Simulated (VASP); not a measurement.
Level of theory: PBE GGA, VASP's PBE PAW potentials (set 64) (plane waves; VASP 6.6.1).

Input for VASP

File KPOINTS:
```
Automatic mesh
0
Gamma
9 9 9
0 0 0
```

### INCAR
```
LMAXMIX=4
LASPH=T   ! aspherical one-centre terms
SYSTEM=MgSe
PREC=Accurate
LCHARG=F
GGA=PE
ALGO=Normal
EDIFF=1E-6   ! SCF stop (eV)
NELM=100   ! most electronic steps
LREAL=F
ISIF=2   ! forces and stress, cell fixed
SIGMA=0.01   ! width (eV)
ISMEAR=0   ! Gaussian
LWAVE=F
ENCUT=300   ! plane-wave cut-off (eV)
```

### POSCAR
```
MgSe
1
    0.0000000000     2.7025610000     2.7025610000
    2.7025610000     0.0000000000     2.7025610000
    2.7025610000     2.7025610000     0.0000000000
Mg Se
1 1
Direct
  0.0000000000   0.0000000000   0.0000000000
  0.5000000000   0.5000000000   0.5000000000
```

POTCAR, in this order: Mg Se (PBE.64 set). Program: vasp_std.

**Question.** Predict the energy per atom (σ→0), pressure.

**Answer.** 
- energy per atom (σ→0): -3.733 eV/atom
- pressure: 3.74 GPa

File OSZICAR:
```
...
DAV:   6    -0.750699646439E+01    0.24702E+00   -0.50944E-01   600   0.339E+00    0.197E+00
DAV:   7    -0.746541332126E+01    0.41583E-01   -0.22528E-01   712   0.239E+00    0.966E-01
DAV:   8    -0.746519052313E+01    0.22280E-03   -0.84129E-03   632   0.658E-01    0.211E-01
DAV:   9    -0.746516643422E+01    0.24089E-04   -0.10605E-04   728   0.777E-02    0.122E-01
DAV:  10    -0.746518720161E+01   -0.20767E-04   -0.13512E-04   720   0.662E-02    0.274E-02
DAV:  11    -0.746518205460E+01    0.51470E-05   -0.20959E-05   688   0.224E-02    0.101E-02
DAV:  12    -0.746518208787E+01   -0.33275E-07   -0.20787E-06   504   0.840E-03
   1 F= -.74651821E+01 E0= -.74651821E+01  d E =-.336534E-53
```

The structure is rocksalt MgSe from a computed database's entry, with the lattice rescaled, so the pressure reflects the chosen volume; how it stands against other phases isn't given here. The cell was not relaxed at this level.
